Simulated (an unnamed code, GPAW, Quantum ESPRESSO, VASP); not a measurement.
# Code comparison for LaCu2 (P6/mmm, 3 atoms in the cell)

Self-consistent single point.

```
CELL_PARAMETERS angstrom
      4.30029     0.00000     0.00000
     -2.15015     3.72416     0.00000
      0.00000     0.00000     3.85096
ATOMIC_POSITIONS crystal
  La 0.00000 0.00000 0.00000
  Cu 0.33333 0.66667 0.50000
  Cu 0.66667 0.33333 0.50000
```

All programs got the same cell, k-point mesh and kind of occupations (in the unnamed code's words: kpoints.mp_grid.grid = 9 9 9; scf.occupations.method = fermi_dirac; scf.occupations.width = 0.05 eV); potentials, basis and cutoffs are each program's usual ones.

| code | model | pressure (GPa) | cutoff |
|---|---|---|---|
| Quantum ESPRESSO | LDA (PZ), GBRV 1.5 ultrasoft (LDA) pseudopotentials | -5.74 | 50 Ry |
| unnamed code | LDA (PW92), PAW files made with PBE | -5.39 | default |
| GPAW | LDA (Perdew-Wang 92), GPAW PAW datasets LDA (gpaw-data 1.0.1) | -5.21 | 850 eV |
| VASP | LDA (PZ), VASP's LDA PAW potentials (set 64) | -6.42 | 300 eV |

The spread over the programs that give each value: pressure within 1.21 GPa.

The starting cell comes from a database of computed structures (which also holds hypothetical and non-ambient phases and stackings), without a prior relaxation at this level. On the unnamed code's run: Spin polarisation is off. In the base run, with a pressure of about -5 GPa the cell is away from its equilibrium volume at this level.

Task: Why do the programs differ, and what cannot be compared?

Result: Differences of this kind can come from the potentials, where these differ, and from what each basis and cutoff leave unconverged. The valence holds different numbers of electrons (Quantum ESPRESSO 49, the unnamed code 49, GPAW 33, VASP 33). The zero of total energies and Fermi levels follows the potentials and each program's conventions, so they are not compared here. The unnamed code's pressure is given at a fixed set of plane waves, as the other plane-wave codes print theirs; with its correction for the finite basis it is -5.35 GPa. The same LDA comes in different parametrisations, which differ slightly.

VASP's run is marked for a possible Pulay error in its stress at this cutoff; no cutoff test was made.

Left out of this page: ABINIT, Elk and FLEUR (not drawn, or without a comparable value).

Keys are those of the unnamed code.
